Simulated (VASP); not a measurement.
## SrNbO3: band structure with r2SCAN

The system is SrNbO3.

```
Sr Nb O
1.0
     4.01730    0.00000    0.00000
     0.00000    4.01730    0.00000
     0.00000    0.00000    4.01730
Sr Nb O
1 1 3
Direct
  0.50000 0.50000 0.50000
  0.00000 0.00000 0.00000
  0.50000 0.00000 0.00000
  0.00000 0.50000 0.00000
  0.00000 0.00000 0.50000
```

The cell was built by a generator and needn't be a form met in nature.

```json
{
  "Program": "VASP 6.6.1",
  "Task": "band structure",
  "Functional": "r2SCAN",
  "Potentials or basis": "VASP PAW PBE potentials, release 64 (Sr_sv, Nb_sv, O)",
  "Cutoff": "520 eV",
  "k mesh": "8 × 8 × 8",
  "Occupations": "gaussian, width 0.03 eV",
  "Spin": "no spin polarisation",
  "Further INCAR settings": "ALGO = Normal; EDIFF = 1e-06; NBANDS = 28"
}
```

```json
{
 "Pressure": "3.1 GPa",
 "Band gap along the path": "none (metal or under the smearing width)"
}
```

Levels at the corners of the path, in eV from the Fermi level:
| point | band 18 | band 19 | band 20 | band 21 | band 22 | band 23 |
| --- | --- | --- | --- | --- | --- | --- |
| Γ | -4.70 | -4.70 | -4.70 | -1.39 | -1.39 | -1.39 |
| X | -6.10 | -4.91 | -4.91 | -1.09 | 1.29 | 1.29 |
| X | -6.10 | -4.91 | -4.91 | -1.09 | 1.29 | 1.29 |
| M | -5.80 | -5.38 | -4.35 | 1.32 | 1.32 | 2.23 |
| M | -5.80 | -5.38 | -4.35 | 1.32 | 1.32 | 2.23 |
| Γ | -4.70 | -4.70 | -4.70 | -1.39 | -1.39 | -1.39 |
| Γ | -4.70 | -4.70 | -4.70 | -1.39 | -1.39 | -1.39 |
| R | -4.27 | -4.27 | -4.27 | 2.60 | 2.60 | 2.60 |
| R | -4.27 | -4.27 | -4.27 | 2.60 | 2.60 | 2.60 |
| X | -6.10 | -4.91 | -4.91 | -1.09 | 1.29 | 1.29 |
| M | -5.80 | -5.38 | -4.35 | 1.32 | 1.32 | 2.23 |
| R | -4.27 | -4.27 | -4.27 | 2.60 | 2.60 | 2.60 |

Run time: 6.3 min on 1 thread of Intel(R) Xeon(R) 6975P-C (Granite Rapids), with other jobs on the host, peak memory 0.23 GiB.

Caveat: the PAW data sets were made with another functional, which shifts forces and pressure a little; an odd number of electrons without spin polarisation forces a metal; a magnetic or distorted state may lie lower.
